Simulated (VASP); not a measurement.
Computed with LDA (Ceperley-Alder, Perdew-Zunger), VASP's LDA PAW potentials (set 64) (plane waves; VASP).

Input for VASP

File KPOINTS:
```
Automatic mesh
0
Gamma
3 3 3
0 0 0
```

INCAR:
```
SYSTEM  =  PtAs2
PREC  =  Accurate; ENCUT  =  300; LREAL  =  .FALSE.
LASPH  =  .TRUE.
EDIFF  =  1E-6; NELM  =  100; ALGO  =  Normal
LMAXMIX  =  6
ISMEAR  =  0; SIGMA  =  0.02
ISIF  =  2
LWAVE  =  .FALSE.; LCHARG  =  .FALSE.
```

### POSCAR
```
PtAs2
1.0
  6.0297000000   0.0000000000   0.0000000000
  0.0000000000   6.0297000000   0.0000000000
  0.0000000000   0.0000000000   6.0297000000
As Pt
8 4
Cartesian
  3.7203249000   5.3242251000   0.7054749000
  0.7054749000   3.7203249000   5.3242251000
  3.7203249000   3.7203249000   3.7203249000
  2.3093751000   2.3093751000   2.3093751000
  5.3242251000   0.7054749000   3.7203249000
  5.3242251000   2.3093751000   0.7054749000
  0.7054749000   5.3242251000   2.3093751000
  2.3093751000   0.7054749000   5.3242251000
  0.0000000000   3.0148500000   3.0148500000
  3.0148500000   0.0000000000   3.0148500000
  0.0000000000   0.0000000000   0.0000000000
  3.0148500000   3.0148500000   0.0000000000
```

POTCAR, in this order: As Pt (LDA.64 set). Program: vasp_std.

Output

### OSZICAR
```
       N       E                     dE             d eps       ncg     rms          rms(c)
DAV:   1     0.289068025813E+03    0.28907E+03   -0.25844E+04   384   0.947E+02
DAV:   2    -0.622288103094E+02   -0.35130E+03   -0.33163E+03   456   0.217E+02
DAV:   3    -0.827487006290E+02   -0.20520E+02   -0.19991E+02   448   0.489E+01
DAV:   4    -0.832719480114E+02   -0.52325E+00   -0.51950E+00   480   0.784E+00
DAV:   5    -0.832887632817E+02   -0.16815E-01   -0.16809E-01   480   0.121E+00    0.218E+01
DAV:   6    -0.804310732070E+02    0.28577E+01   -0.22394E+01   448   0.252E+01    0.915E+00
DAV:   7    -0.798252563947E+02    0.60582E+00   -0.35863E+00   440   0.105E+01    0.503E+00
DAV:   8    -0.796984636484E+02    0.12679E+00   -0.38425E-01   448   0.220E+00    0.118E+00
DAV:   9    -0.796771239202E+02    0.21340E-01   -0.58738E-02   456   0.138E+00    0.360E-01
DAV:  10    -0.796771159389E+02    0.79813E-05   -0.59448E-03   448   0.292E-01    0.107E-01
DAV:  11    -0.796771104921E+02    0.54468E-05   -0.89530E-04   472   0.142E-01    0.280E-02
DAV:  12    -0.796770849095E+02    0.25583E-04   -0.14061E-04   448   0.635E-02    0.603E-03
DAV:  13    -0.796770853705E+02   -0.46102E-06   -0.10337E-05   440   0.120E-02    0.221E-03
DAV:  14    -0.796770853059E+02    0.64578E-07   -0.50341E-07   288   0.373E-03
   1 F= -.79677085E+02 E0= -.79677085E+02  d E =-.436556E-11
```

### OUTCAR
```
------------------------ aborting loop because EDIFF is reached ----------------------------------------
  FORCE on cell =-STRESS in cart. coord.  units (eV):
  Direction    XX          YY          ZZ          XY          YZ          ZX
  --------------------------------------------------------------------------------------
  Total       -8.3268985     -8.3268985     -8.3268985     -0.0000000     -0.0000000      0.0000000
  in kB      -60.8564675    -60.8564675    -60.8564675     -0.0000000     -0.0000000      0.0000000
  external PRESSURE =     -60.8564675 kB  Pullay stress =       0.0000000 kB
  volume of cell :      219.22
      direct lattice vectors                 reciprocal lattice vectors
     6.029700000  0.000000000  0.000000000     0.165845730  0.000000000  0.000000000
     0.000000000  6.029700000  0.000000000     0.000000000  0.165845730  0.000000000
     0.000000000  0.000000000  6.029700000     0.000000000  0.000000000  0.165845730
  FREE ENERGIE OF THE ION-ELECTRON SYSTEM (eV)
  ---------------------------------------------------
  free  energy   TOTEN  =       -79.6770853059 eV

  energy  without entropy=      -79.6770853059  energy(sigma->0) =      -79.67708531
```
(Selected blocks of OUTCAR.)

At this cut-off the stress carries a Pulay error, which pulls relaxed volumes low.

The structure is a typed PtAs2 crystal. The cell was not relaxed at this level.
